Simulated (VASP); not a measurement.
Method: PBE GGA, VASP's PBE PAW potentials (set 64) (plane waves; VASP).

VASP ran on this input.

**INCAR**
```
! general
SYSTEM  =  BN(110) slab
PREC    =  Normal
ENCUT   =  450
LREAL   =  .FALSE.   ! projection in real space or not
LASPH   =  .TRUE.

! electronic loop
EDIFF   =  1E-5   ! SCF stop (eV)
NELM    =  100   ! most electronic steps
NELMIN  =  4
ALGO    =  Normal

! smearing
ISMEAR  =  0   ! Gaussian
SIGMA   =  0.05   ! width (eV)

! functional
GGA     =  PE

! ions
IBRION  =  2
NSW     =  50   ! most ionic steps
ISIF    =  2   ! forces and stress, cell fixed
EDIFFG  =  -0.03   ! ionic stop

! output
LWAVE   =  .TRUE.
LCHARG  =  .FALSE.

! other
LDIPOL  =  .TRUE.
IDIPOL  =  3
DIPOL   =  0.5 0.5 0.5
```

### POSCAR
```
BN(110) slab
1
    3.6253959276     0.0000000000     0.0000000000
    0.0000000000     2.5635420309     0.0000000000
   -0.0000000000    -0.0000000000    25.2973047528
B N
8 8
Direct
  0.0000000000   0.0000000000   0.6773390000
  0.5000000000   0.5000000000   0.6266710000
  0.0000000000   0.0000000000   0.5760020000
  0.5000000000   0.5000000000   0.5253340000
  1.0000000000   0.0000000000   0.4746660000
  0.5000000000   0.5000000000   0.4239980000
  1.0000000000   0.0000000000   0.3733290000
  0.5000000000   0.5000000000   0.3226610000
  0.2500000000   0.0000000000   0.6266710000
  0.7500000000   0.5000000000   0.6773390000
  0.2500000000   0.0000000000   0.5253340000
  0.7500000000   0.5000000000   0.5760020000
  0.2500000000   0.0000000000   0.4239980000
  0.7500000000   0.5000000000   0.4746660000
  0.2500000000   0.0000000000   0.3226610000
  0.7500000000   0.5000000000   0.3733290000
```

KPOINTS:
```
Automatic
0
gamma
6 8 1
0 0 0
```

POTCAR, in this order: B N (PBE.64 set). Program: vasp_std.

At this cut-off the stress carries a Pulay error, which pulls relaxed volumes low.

### Question
Predict the energy per atom (σ→0).

### Answer

| Property | Result |
|---|---|
| energy per atom (σ→0) | -8.525 eV/atom |

File OSZICAR:
```
...
DAV:   4    -0.136405056001E+03   -0.22434E-06   -0.34526E-07  1215   0.334E-03
  19 F= -.13640506E+03 E0= -.13640506E+03  d E =-.455333E-03
       N       E                     dE             d eps       ncg     rms          rms(c)
DAV:   1    -0.136405234375E+03   -0.17860E-03   -0.50510E-02  1644   0.116E+00    0.466E-02
DAV:   2    -0.136405302976E+03   -0.68602E-04   -0.89317E-04  2038   0.141E-01    0.268E-02
DAV:   3    -0.136405295773E+03    0.72035E-05   -0.24083E-05  1606   0.325E-02    0.179E-02
DAV:   4    -0.136405294995E+03    0.77759E-06   -0.15111E-05  1442   0.246E-02
  20 F= -.13640529E+03 E0= -.13640529E+03  d E =-.238994E-03
```

The cell is a thin slab with vacuum, built from BN (zinc blende): (110) face.
